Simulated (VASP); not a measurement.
A cell of Ni (fcc) near equilibrium:

```xyz
1
Lattice="0.0000 1.7563 1.7563 1.7563 0.0000 1.7563 1.7563 1.7563 0.0000" Properties=species:S:1:pos:R:3 pbc="T T T"
Ni     0.0000     0.0000     0.0000
```
Starting moments (μB, in the order of the record's atoms Ni): 0.6.

All values below come from PBE GGA, VASP's PBE PAW potentials (set 64) (plane waves; VASP).

| run | ΔE (meV/atom) | σxx | σyy | σzz | largest shear component, with its sign (GPa) | largest force (eV/Å) | moment (μB) |
|---|---|---|---|---|---|---|---|
| as it is | 0.0 | 0.55 | 0.55 | 0.55 | 0.00 | 0.000 | 0.59 |
| after one change | 1.5 | -1.71 | -3.52 | -1.71 | 0.00 | 0.000 | 0.60 |
Stress is in GPa, positive when the cell is compressed.

### Question
Name the change that produced these shifts.
(A) uniaxial strain of +1.5 % along y
(B) uniaxial strain of -0.5 % along x
(C) isotropic strain of +1.5 %

### Answer
A, uniaxial strain of +1.5 % along y

The compound is Ni in the fcc structure. The spin order is the one that the start imposed; others were not tried in this run.
